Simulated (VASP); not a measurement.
```xyz
4
Lattice="3.5515 0.0000 0.0000 0.0000 3.5122 0.0000 0.0000 0.0000 3.6152" Properties=species:S:1:pos:R:3 pbc="T T T"
Fe     0.0000     0.0000     0.0000
Ni     0.0000     1.7561     1.8076
Ni     1.7757     0.0000     1.8076
Ni     1.8340     1.7561     0.0000
```
Starting moments (μB, in the order of the record's atoms Fe Ni Ni Ni): 3.0 0.7 0.7 0.7.

The base run (VASP): PBE GGA, plane waves, VASP's PBE PAW potentials (set 64). Settings: 400 eV cut-off, 8×8×8 Γ-centred mesh, first-order Methfessel-Paxton smearing of 0.10 eV, potentials Fe Ni.

One setting is varied; ΔE counts from the base run. The base run took about 70 core-seconds. The timings are rough (shared machines, no repeats); factors under 2 mean little.

| setting | cost over the base run | electronic steps | ΔE (meV/atom) |
|---|---|---|---|
| base run | reference | 18 | 0.0 |
| AMIX = 0.6, BMIX = 3.0, IMIX = 4 | within a factor of 2 | 19 | 0.0 |
| AMIX = 0.05, BMIX = 0.0001, IMIX = 4 | within a factor of 2 | 23 | 0.0 |
| AMIX = 0.2, BMIX = 3.0, IMIX = 1 | about 2 times | 43 | 0.0 |
| AMIX = 0.1, BMIX = 1.0, IMIX = 1 | about 3 times | 56 | 0.0 |
| AMIX = 0.05, BMIX = 0.0001, IMIX = 1 | about 4 times | 96 | 0.0 |

Left out are runs that failed, have no time on record or changed the cell.

The compound is Ni3Fe in the L1_2 structure. The cell was not relaxed at this level, it is distorted from the ideal structure.
